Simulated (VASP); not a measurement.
Method: PBE GGA, VASP's PBE PAW potentials (set 64) (plane waves; VASP).

VASP ran on this input.

**KPOINTS**
```
Regular mesh
0
Gamma
 8 8 8
```

### POSCAR
```
Yb
1.0
  0.0000000000   2.7114732638   2.7114732638
  2.7114732638   0.0000000000   2.7114732638
  2.7114732638   2.7114732638   0.0000000000
Yb
1
Cartesian
  0.0000000000   0.0000000000   0.0000000000
```

INCAR:
```
ALGO = Normal
EDIFF = 1E-7
EDIFFG = -0.01
ENCUT = 480
GGA = PE
IBRION = 2
ISIF = 3
ISMEAR = 0
LASPH = .TRUE.
LCHARG = .FALSE.
LMAXMIX = 6
LREAL = .FALSE.
LWAVE = .FALSE.
NELM = 100
NSW = 40
PREC = Accurate
PSTRESS = 300
SIGMA = 0.05
SYSTEM = Yb
```

POTCAR, in this order: Yb_2 (PBE.64 set). Program: vasp_std.

Output of the run:

### OUTCAR
```
 ion  position               nearest neighbor table
   1  0.000  0.000  0.000-
  LATTYP: Found a face centered cubic cell.
 ALAT       =     5.4229465276
 Subroutine PRICEL returns:
 Original cell was already a primitive cell.
 Subroutine GETGRP returns: Found 48 space group operations
The static configuration has the point symmetry O_h .
The dynamic configuration has the point symmetry O_h .
 Subroutine INISYM returns: Found 48 space group operations
 Subroutine IBZKPT returns following result:
 Found     29 irreducible k-points:

 Following reciprocal coordinates:
            Coordinates               Weight
  0.000000  0.000000  0.000000      1.000000
  0.125000  0.000000  0.000000      8.000000
  0.250000  0.000000  0.000000      8.000000
  0.375000  0.000000  0.000000      8.000000
  0.500000  0.000000  0.000000      4.000000
  0.125000  0.125000  0.000000      6.000000
  0.250000  0.125000  0.000000     24.000000
  0.375000  0.125000  0.000000     24.000000
  0.500000  0.125000  0.000000     24.000000
 -0.375000  0.125000  0.000000     24.000000
 -0.250000  0.125000  0.000000     24.000000
 -0.125000  0.125000  0.000000     12.000000
  0.250000  0.250000  0.000000      6.000000
  0.375000  0.250000  0.000000     24.000000
  0.500000  0.250000  0.000000     24.000000
 -0.375000  0.250000  0.000000     24.000000
 -0.250000  0.250000  0.000000     12.000000
  0.375000  0.375000  0.000000      6.000000
  0.500000  0.375000  0.000000     24.000000
 -0.375000  0.375000  0.000000     12.000000
  0.500000  0.500000  0.000000      3.000000
  0.375000  0.250000  0.125000     24.000000
  0.500000  0.250000  0.125000     48.000000
 -0.375000  0.250000  0.125000     24.000000
  0.500000  0.375000  0.125000     24.000000
...
```

File OSZICAR:
```
       N       E                     dE             d eps       ncg     rms          rms(c)
DAV:   1     0.247654775056E+01    0.24765E+01   -0.43171E+03   496   0.810E+02
DAV:   2    -0.143860996719E+01   -0.39152E+01   -0.38907E+01   584   0.473E+01
DAV:   3    -0.146155456757E+01   -0.22945E-01   -0.22941E-01   608   0.429E+00
DAV:   4    -0.146160511654E+01   -0.50549E-04   -0.50549E-04   656   0.156E-01
DAV:   5    -0.146160516023E+01   -0.43692E-07   -0.43765E-07   656   0.497E-03    0.773E+00
DAV:   6    -0.147006660584E+01   -0.84614E-02   -0.11121E-03   592   0.313E-01    0.463E+00
DAV:   7    -0.147488046472E+01   -0.48139E-02   -0.23871E-03   552   0.485E-01    0.514E-02
DAV:   8    -0.147488656919E+01   -0.61045E-05   -0.54634E-05   544   0.734E-02    0.156E-02
DAV:   9    -0.147488852487E+01   -0.19557E-05   -0.58845E-06   616   0.247E-02    0.337E-03
DAV:  10    -0.147488759158E+01    0.93329E-06   -0.22874E-06   480   0.120E-02    0.258E-03
DAV:  11    -0.147488765440E+01   -0.62827E-07   -0.82638E-08   376   0.258E-03
   1 F= 0.59905736E+01 E0= 0.59911376E+01  d E =0.599057E+01
       N       E                     dE             d eps       ncg     rms          rms(c)
DAV:   1    -0.553963221458E+02   -0.53921E+02   -0.10011E+03   472   0.340E+02    0.601E+01
DAV:   2    -0.129516315256E+02    0.42445E+02   -0.30391E+01   480   0.589E+01    0.258E+01
DAV:   3     0.303341879553E+01    0.15985E+02   -0.26248E+01   472   0.508E+01    0.815E+00
DAV:   4     0.304476260274E+01    0.11344E-01   -0.76061E-01   496   0.726E+00    0.405E+00
DAV:   5     0.301136680232E+01   -0.33396E-01   -0.44930E-02   504   0.159E+00    0.737E-01
DAV:   6     0.301157218949E+01    0.20539E-03   -0.55272E-04   496   0.246E-01    0.571E-02
DAV:   7     0.301169641740E+01    0.12423E-03   -0.96877E-05   496   0.878E-02    0.308E-02
DAV:   8     0.301169226221E+01   -0.41552E-05   -0.17913E-06   496   0.116E-02    0.377E-03
DAV:   9     0.301169217644E+01   -0.85774E-07   -0.34863E-08   272   0.157E-03
   2 F= 0.49693174E+01 E0= 0.49710460E+01  d E =-.102126E+01
       N       E                     dE             d eps       ncg     rms          rms(c)
DAV:   1    -0.939815626441E+01   -0.12410E+02   -0.25610E+02   464   0.147E+02    0.195E+01
DAV:   2    -0.265945130263E+01    0.67387E+01   -0.60869E+00   464   0.198E+01    0.103E+01
DAV:   3    -0.254349987614E+00    0.24051E+01   -0.68471E+00   488   0.209E+01    0.174E+00
DAV:   4    -0.289141032660E+00   -0.34791E-01   -0.72185E-02   496   0.252E+00    0.621E-01
DAV:   5    -0.299277674570E+00   -0.10137E-01   -0.14835E-02   488   0.796E-01    0.123E-01
DAV:   6    -0.299353941018E+00   -0.76266E-04   -0.12442E-04   496   0.102E-01    0.379E-02
DAV:   7    -0.299384364968E+00   -0.30424E-04   -0.14931E-05   528   0.333E-02    0.333E-03
DAV:   8    -0.299384947953E+00   -0.58299E-06   -0.59745E-07   504   0.548E-03    0.799E-04
DAV:   9    -0.299385033787E+00   -0.85834E-07   -0.28926E-08   248   0.162E-03
   3 F= 0.33885517E+01 E0= 0.33891843E+01  d E =-.260202E+01
       N       E                     dE             d eps       ncg     rms          rms(c)
DAV:   1    -0.246954433947E+00    0.52431E-01   -0.16536E-01   464   0.354E+00    0.445E-01
DAV:   2    -0.240968817377E+00    0.59856E-02   -0.54732E-03   464   0.721E-01    0.255E-01
DAV:   3    -0.238486344254E+00    0.24825E-02   -0.66066E-03   504   0.702E-01    0.662E-02
DAV:   4    -0.238505854275E+00   -0.19510E-04   -0.21560E-04   464   0.130E-01    0.233E-02
DAV:   5    -0.238490642855E+00    0.15211E-04   -0.27703E-05   504   0.462E-02    0.511E-03
DAV:   6    -0.238490014759E+00    0.62810E-06   -0.10315E-06   528   0.955E-03    0.567E-04
DAV:   7    -0.238490021756E+00   -0.69961E-08   -0.24848E-08   240   0.149E-03
   4 F= 0.33867020E+01 E0= 0.33873498E+01  d E =-.260387E+01
       N       E                     dE             d eps       ncg     rms          rms(c)
DAV:   1    -0.186145478154E+00    0.52345E-01   -0.15087E-01   464   0.339E+00    0.427E-01
DAV:   2    -0.180703579711E+00    0.54419E-02   -0.49798E-03   464   0.688E-01    0.245E-01
DAV:   3    -0.178455477979E+00    0.22481E-02   -0.59857E-03   504   0.669E-01    0.620E-02
DAV:   4    -0.178475077946E+00   -0.19600E-04   -0.19694E-04   464   0.124E-01    0.222E-02
DAV:   5    -0.178461156826E+00    0.13921E-04   -0.24917E-05   504   0.439E-02    0.506E-03
DAV:   6    -0.178460492953E+00    0.66387E-06   -0.10201E-06   544   0.947E-03    0.707E-04
DAV:   7    -0.178460528365E+00   -0.35412E-07   -0.18390E-08   240   0.130E-03
   5 F= 0.33878341E+01 E0= 0.33885220E+01  d E =-.260274E+01
       N       E                     dE             d eps       ncg     rms          rms(c)
DAV:   1    -0.266235232774E+00   -0.87775E-01   -0.24233E-01   464   0.430E+00    0.534E-01
DAV:   2    -0.257599207320E+00    0.86360E-02   -0.78029E-03   464   0.860E-01    0.306E-01
DAV:   3    -0.254022945556E+00    0.35763E-02   -0.95428E-03   504   0.840E-01    0.807E-02
DAV:   4    -0.254030473094E+00   -0.75275E-05   -0.31499E-04   464   0.156E-01    0.293E-02
DAV:   5    -0.254012303191E+00    0.18170E-04   -0.42893E-05   504   0.573E-02    0.577E-03
DAV:   6    -0.254012990320E+00   -0.68713E-06   -0.14467E-06   512   0.113E-02    0.813E-04
DAV:   7    -0.254012945076E+00    0.45244E-07   -0.33810E-08   232   0.173E-03
   6 F= 0.33868760E+01 E0= 0.33875181E+01  d E =-.958079E-03
       N       E                     dE             d eps       ncg     rms          rms(c)
DAV:   1    -0.233523767562E+00    0.20489E-01   -0.20126E-02   464   0.124E+00    0.155E-01
DAV:   2    -0.232800066203E+00    0.72370E-03   -0.66600E-04   464   0.255E-01    0.887E-02
DAV:   3    -0.232499946233E+00    0.30012E-03   -0.80074E-04   504   0.244E-01    0.231E-02
DAV:   4    -0.232504414592E+00   -0.44684E-05   -0.26455E-05   464   0.455E-02    0.826E-03
DAV:   5    -0.232502095938E+00    0.23187E-05   -0.34991E-06   504   0.164E-02    0.177E-03
DAV:   6    -0.232501886959E+00    0.20898E-06   -0.12529E-07   312   0.337E-03    0.214E-04
DAV:   7    -0.232501894919E+00   -0.79601E-08   -0.56509E-09   232   0.739E-04
   7 F= 0.33866877E+01 E0= 0.33873381E+01  d E =-.114634E-02
```

**OUTCAR**
```
------------------------ aborting loop because EDIFF is reached ----------------------------------------
  FORCE on cell =-STRESS in cart. coord.  units (eV):
  Direction    XX          YY          ZZ          XY          YZ          ZX
  --------------------------------------------------------------------------------------
  Total        3.6194896      3.6194896      3.6194896     -0.0000000     -0.0000000      0.0000000
  in kB      300.0248635    300.0248635    300.0248635     -0.0000000     -0.0000000      0.0000000
  external PRESSURE =       0.0248635 kB  Pullay stress =     300.0000000 kB
  volume of cell :       19.33
      direct lattice vectors                 reciprocal lattice vectors
     0.000000000  2.130052088  2.130052088    -0.234736044  0.234736044  0.234736044
     2.130052088 -0.000000000  2.130052088     0.234736044 -0.234736044  0.234736044
     2.130052088  2.130052088 -0.000000000     0.234736044  0.234736044 -0.234736044
 POSITION                                       TOTAL-FORCE (eV/Angst)
 -----------------------------------------------------------------------------------
      0.00000      0.00000      0.00000         0.000000      0.000000      0.000000
 -----------------------------------------------------------------------------------
    total drift:                                0.000000     -0.000000     -0.000000
  FREE ENERGIE OF THE ION-ELECTRON SYSTEM (eV)
  ---------------------------------------------------
  free  energy   TOTEN  =        -0.2325018949 eV

  energy  without entropy=       -0.2312011283  energy(sigma->0) =       -0.23185151
  enthalpy is  TOTEN    =         3.3866877386 eV   P V=        3.6191896336

 reached required accuracy - stopping structural energy minimisation
```
(Selected blocks of OUTCAR.)

File CONTCAR:
```
Yb
   1.00000000000000
     0.0000000000000000    2.1300520881176821    2.1300520881176821
     2.1300520881176821   -0.0000000000000000    2.1300520881176821
     2.1300520881176821    2.1300520881176821   -0.0000000000000000
  Yb
     1
Direct
     0.0000000000000000    0.0000000000000000    0.0000000000000000
```

The 4f electrons are frozen in the core of the lanthanide potential as a full shell, which holds Yb divalent. The rise of its valence under pressure is therefore missing. Energy and stress use the plane-wave basis of the starting cell.

The crystal is elemental Yb in the fcc structure. This run relaxes it under an external pressure of 30 GPa, where fcc is hypothetical: real Yb takes other structures at such pressures. Symmetry was kept, so distortions that lower it aren't found. The k-mesh is coarse (spacing up to 0.32 per Å, 2π included), so the numbers may not be converged in it.
